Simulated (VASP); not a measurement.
Computed with PBEsol GGA, VASP's PBE PAW potentials (set 64) (plane waves; VASP).

VASP input:

KPOINTS:
```
Regular mesh
0
gamma
  5 5 1
0 0 0
```

INCAR:
```
! general
SYSTEM  = Bi
PREC    = Accurate
ENCUT   = 300
LREAL   = .FALSE.
LASPH   = .TRUE.

! electronic loop
EDIFF   = 1E-6
NELM    = 100
ALGO    = Normal
LMAXMIX = 4

! smearing
ISMEAR  = -1
SIGMA   = 0.1

! functional
GGA     = PS

! ions
ISIF    = 2

! output
LWAVE   = .FALSE.
LCHARG  = .FALSE.
```

### POSCAR
```
Bi
1
    4.4817500000     0.0000000000     0.0000000000
   -2.2408750000     3.8813100000     0.0000000000
    0.0000000000     0.0000000000    25.5038000000
Bi
6
Direct
  0.6666670000   0.3333330000   0.3136790000
  0.0000000000   0.0000000000   0.3763010000
  0.3333330000   0.6666670000   0.4686870000
  0.6666670000   0.3333330000   0.5313130000
  0.0000000000   0.0000000000   0.6236990000
  0.3333330000   0.6666670000   0.6863210000
```

POTCAR, in this order: Bi_d (PBE.64 set). Program: vasp_std.

Output of the run:

File OSZICAR:
```
       N       E                     dE             d eps       ncg     rms          rms(c)
DAV:   1     0.803079794266E+03    0.80308E+03   -0.36709E+04   708   0.110E+03
DAV:   2     0.425095281228E+02   -0.76057E+03   -0.75214E+03   610   0.376E+02
DAV:   3    -0.227699842439E+02   -0.65280E+02   -0.64876E+02   632   0.144E+02
DAV:   4    -0.253248135538E+02   -0.25548E+01   -0.25512E+01   680   0.290E+01
DAV:   5    -0.254005219141E+02   -0.75708E-01   -0.75704E-01   720   0.417E+00    0.216E+00
DAV:   6    -0.253164635170E+02    0.84058E-01   -0.13090E-01   730   0.404E+00    0.133E+00
DAV:   7    -0.252828793570E+02    0.33584E-01   -0.93813E-02   652   0.508E+00    0.417E-01
DAV:   8    -0.252789121912E+02    0.39672E-02   -0.64390E-02   624   0.196E+00    0.201E-01
DAV:   9    -0.252794625448E+02   -0.55035E-03   -0.82956E-03   706   0.650E-01    0.176E-01
DAV:  10    -0.252793076135E+02    0.15493E-03   -0.43225E-03   604   0.538E-01    0.589E-02
DAV:  11    -0.252791786997E+02    0.12891E-03   -0.66042E-04   634   0.214E-01    0.427E-02
DAV:  12    -0.252791782331E+02    0.46659E-06   -0.26452E-04   582   0.163E-01    0.234E-02
DAV:  13    -0.252791991559E+02   -0.20923E-04   -0.11912E-04   616   0.810E-02    0.136E-02
DAV:  14    -0.252792981324E+02   -0.98976E-04   -0.30184E-05   552   0.475E-02    0.463E-03
DAV:  15    -0.252793297138E+02   -0.31581E-04   -0.25971E-05   614   0.344E-02    0.844E-03
DAV:  16    -0.252793739299E+02   -0.44216E-04   -0.10725E-05   564   0.175E-02    0.233E-03
DAV:  17    -0.252793833553E+02   -0.94254E-05   -0.20088E-06   456   0.104E-02    0.257E-03
DAV:  18    -0.252794055134E+02   -0.22158E-04   -0.19497E-06   412   0.562E-03    0.252E-03
DAV:  19    -0.252794203401E+02   -0.14827E-04   -0.82009E-07   420   0.729E-03    0.702E-04
DAV:  20    -0.252794292788E+02   -0.89387E-05   -0.37229E-07   396   0.269E-03    0.357E-04
DAV:  21    -0.252794363837E+02   -0.71049E-05   -0.30927E-07   384   0.211E-03    0.458E-04
DAV:  22    -0.252794375149E+02   -0.11312E-05   -0.60950E-08   360   0.174E-03    0.302E-04
DAV:  23    -0.252794377285E+02   -0.21355E-06   -0.12620E-08   336   0.699E-04
   1 F= -.25279438E+02 E0= -.25261398E+02  d E =-.360798E-01
```

**OUTCAR**
```
------------------------ aborting loop because EDIFF is reached ----------------------------------------
  FORCE on cell =-STRESS in cart. coord.  units (eV):
  Direction    XX          YY          ZZ          XY          YZ          ZX
  --------------------------------------------------------------------------------------
  Total       -1.0924080     -1.0924084     -0.3915758     -0.0000000      0.0000000      0.0000000
  in kB       -3.9451600     -3.9451613     -1.4141503     -0.0000000      0.0000000      0.0000000
  external PRESSURE =      -3.1014905 kB  Pullay stress =       0.0000000 kB
  volume of cell :      443.64
      direct lattice vectors                 reciprocal lattice vectors
     4.481750000  0.000000000  0.000000000     0.223127127  0.128822485  0.000000000
    -2.240875000  3.881310000  0.000000000     0.000000000  0.257644970  0.000000000
     0.000000000  0.000000000 25.503800000     0.000000000  0.000000000  0.039209843
 POSITION                                       TOTAL-FORCE (eV/Angst)
 -----------------------------------------------------------------------------------
      2.24088      1.29377      8.00001        -0.000000      0.000000     -0.041495
      0.00000      0.00000      9.59711        -0.000000      0.000000      0.027414
     -0.00000      2.58754     11.95330         0.000000      0.000000     -0.041197
      2.24088      1.29377     13.55050        -0.000000     -0.000000      0.041197
      0.00000      0.00000     15.90669        -0.000000      0.000000     -0.027414
     -0.00000      2.58754     17.50379         0.000000     -0.000000      0.041495
 -----------------------------------------------------------------------------------
    total drift:                                0.000000      0.000000      0.000000
  FREE ENERGIE OF THE ION-ELECTRON SYSTEM (eV)
  ---------------------------------------------------
  free  energy   TOTEN  =       -25.2794377285 eV

  energy  without entropy=      -25.2433579140  energy(sigma->0) =      -25.26139782
```
(Selected blocks of OUTCAR.)

**OUTCAR**
```
 val. band max:        0.4822365728   @ k =   0.2000   0.0000   0.0000

 cond. band min:       1.0428520120   @ k =   0.4000   0.0000   0.0000


 Fermi energy:         0.6644628116

 k-point     1 :       0.0000    0.0000    0.0000
  band No.  band energies     occupation
      1     -22.0622      2.00000
      2     -22.0622      2.00000
      3     -21.9741      2.00000
      4     -21.9740      2.00000
      5     -21.9552      2.00000
      6     -21.9552      2.00000
      7     -21.9120      2.00000
      8     -21.9120      2.00000
      9     -21.8998      2.00000
     10     -21.8403      2.00000
     11     -21.8403      2.00000
     12     -21.8359      2.00000
     13     -21.8359      2.00000
     14     -21.8207      2.00000
     15     -21.8129      2.00000
     16     -21.7452      2.00000
     17     -21.7275      2.00000
     18     -21.7275      2.00000
     19     -21.6543      2.00000
     20     -21.6543      2.00000
     21     -21.6535      2.00000
     22     -21.6527      2.00000
     23     -21.6483      2.00000
     24     -21.6483      2.00000
     25     -21.6375      2.00000
     26     -21.6375      2.00000
     27     -21.5492      2.00000
     28     -21.5492      2.00000
     29     -21.5385      2.00000
     30     -21.5385      2.00000
     31     -12.3057      2.00000
     32     -11.8524      2.00000
     33     -11.3974      2.00000
     34      -8.7232      2.00000
     35      -7.7553      2.00000
     36      -6.9217      2.00000
     37      -0.6088      1.99999
     38      -0.2916      1.99986
     39      -0.2915      1.99986
     40      -0.2441      1.99977
     41      -0.0088      1.99762
     42      -0.0088      1.99762
     43       0.2143      1.97806
     44       0.2143      1.97806
     45       0.4338      1.81888
     46       0.4557      1.77933
     47       1.9573      0.00000
     48       1.9573      0.00000
     49       2.0434      0.00000
     50       2.7844      0.00000
     51       2.7844      0.00000
...
```

At this cut-off the stress carries a Pulay error, which pulls relaxed volumes low. The cell holds a wide vacuum, so values per volume refer to the whole cell. Unless said otherwise, spin-orbit coupling is left out, though it shifts the bands of the heavy elements here.

The cell is a sheet with vacuum, built from a generated structure. The printed band maximum and minimum don't bound a gap: the 90 electrons would fill 45 bands, but at Γ band 46 also lies below the Fermi energy, so the sheet is a metal in this run.
